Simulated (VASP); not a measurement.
## From an unnamed-code input to VASP: KH (distorted zincblende)

Unnamed-code input

```yaml
crystal:
  lattice:
    - [-0.1191, 3.0638, 3.1633]
    - [3.0708, -0.1117, 3.1559]
    - [3.0148, 3.0004, -0.0557]
  atoms:
    - { symbol: K, position: [0.9731, 0.9923, 0.9999] }
    - { symbol: H, position: [0.2802, 0.2333, 0.2374] }
kpoints:
  mp_grid: { grid: [6, 6, 6] }
hamiltonian:
  xc: pbe
scf:
  occupations: { method: fermi_dirac, width: 0.02 }
  n_extra_bands: 4
output:
  forces: true
  stress: true
  eigenvalues: true
```

**Question.** Which VASP files do the same job?

**Answer.** 

INCAR

```
ISMEAR = -1
GGA = PE
SIGMA = 0.02
ENCUT = 520
LCHARG = .TRUE.
NSW = 0
PREC = Accurate
EDIFF = 1E-7
NELM = 120
LASPH = .TRUE.
LELF = .TRUE.
LWAVE = .FALSE.
ISIF = 2
LREAL = .FALSE.
NBANDS = 12
IBRION = -1
```

KPOINTS

```
KPOINTS created by Atomic Simulation Environment
0
Gamma
6 6 6
0 0 0
```

POSCAR

```
K  H
 1.0000000000000000
    -0.1191000000000000    3.0638000000000001    3.1633000000000000
     3.0708000000000002   -0.1117000000000000    3.1558999999999999
     3.0148000000000001    3.0004000000000000   -0.0557000000000000
 K   H
   1   1
Cartesian
  5.9457571500000004  5.8706438299999997  6.1541123700000000
  1.3987593400000000  1.5447121100000001  1.6094049500000001
```

VASP ran with the recommended PBE PAW datasets (10 valence electrons in the cell). Other inputs would serve too.

```
                                           unnamed       VASP
gap between bands v and c on the k mesh    3.44 eV    3.44 eV
         least direct gap on the k mesh    3.77 eV    3.76 eV
                               pressure   -0.2 GPa   -0.2 GPa
                          largest force  0.19 eV/Å  0.20 eV/Å
```

The two codes use different PAW datasets and cutoffs. VASP's cell holds 10 valence electrons and the unnamed code's 10. The unnamed code's stress includes a Pulay correction; VASP's doesn't.

The PBE single point behind this (2 atoms in its input) took 32 s on one MPI rank of Intel Xeon 6975P-C. The command was `mpirun -np 1 vasp_std`. The host was shared with other jobs, which can slow a run.
